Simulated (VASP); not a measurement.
These are SCAN meta-GGA, VASP's PBE PAW potentials (set 64) (plane waves; VASP) values and carry that method's errors.

VASP input:

KPOINTS:
```
K-points
0
G
  7 7 4
0 0 0
```

File POSCAR:
```
CdI2
1
    2.1390543293    -3.7049510742     0.0000000000
    2.1390543293     3.7049510742     0.0000000000
    0.0000000000     0.0000000000     7.0592216426
Cd I
1 2
Direct
  0.0000000000   0.0000000000   0.0000000000
  0.3333330000   0.6666670000   0.2431615098
  0.6666670000   0.3333330000   0.7568384902
```

INCAR:
```
ALGO=Normal
EDIFF=1E-7
ENCUT=520
ISIF=2
ISMEAR=-5
LASPH=T
LCHARG=F
LEFG=T
LMAXMIX=4
LMIXTAU=T
LORBIT=11
LREAL=F
LWAVE=F
METAGGA=SCAN
NEDOS=601
NELM=100
PREC=Accurate
SYSTEM=CdI2
```

KPOINTS_OPT:
```
k-points along high-symmetry lines
6
Line-mode
Reciprocal
  0.000000   0.000000   0.000000 ! GAMMA
  0.500000  -0.000000   0.000000 ! M

  0.500000  -0.000000   0.000000 ! M
  0.333333   0.333333   0.000000 ! K

  0.333333   0.333333   0.000000 ! K
  0.000000   0.000000   0.000000 ! GAMMA

  0.000000   0.000000   0.000000 ! GAMMA
  0.000000   0.000000   0.500000 ! A

  0.000000   0.000000   0.500000 ! A
  0.500000  -0.000000   0.500000 ! L

  0.500000  -0.000000   0.500000 ! L
  0.333333   0.333333   0.500000 ! H

  0.333333   0.333333   0.500000 ! H
  0.000000   0.000000   0.500000 ! A

  0.500000  -0.000000   0.500000 ! L
  0.500000  -0.000000   0.000000 ! M

  0.333333   0.333333   0.500000 ! H
  0.333333   0.333333   0.000000 ! K
```

POTCAR, in this order: Cd I (PBE.64 set). Program: vasp_std.

Unless said otherwise, spin-orbit coupling is left out, though it shifts the bands of the heavy elements here.

**Question.** Predict the energy per atom (σ→0), band gap (over mesh and band path).

**Answer.** 
| Item | Value |
|---|---|
| energy per atom (σ→0) | -35.249 eV/atom |
| band gap (over mesh and band path) | 2.74 eV |

### OSZICAR
```
...
DAV:  20    -0.105748226008E+03   -0.11506E-04   -0.34559E-06   973   0.219E-02    0.296E-03
DAV:  21    -0.105748233717E+03   -0.77091E-05   -0.82960E-07   990   0.103E-02    0.216E-03
DAV:  22    -0.105748232312E+03    0.14057E-05   -0.20677E-07   932   0.581E-03    0.126E-03
DAV:  23    -0.105748231860E+03    0.45158E-06   -0.43462E-08   698   0.237E-03    0.582E-04
DAV:  24    -0.105748231909E+03   -0.48774E-07   -0.72568E-08   730   0.340E-03
   1 F= -.10574823E+03 E0= -.10574823E+03  d E =0.000000E+00
       N       E                     dE             ncg
       N       E                     dE             ncg
```

The compound is CdI2 in the 1T layered structure. It was relaxed first.
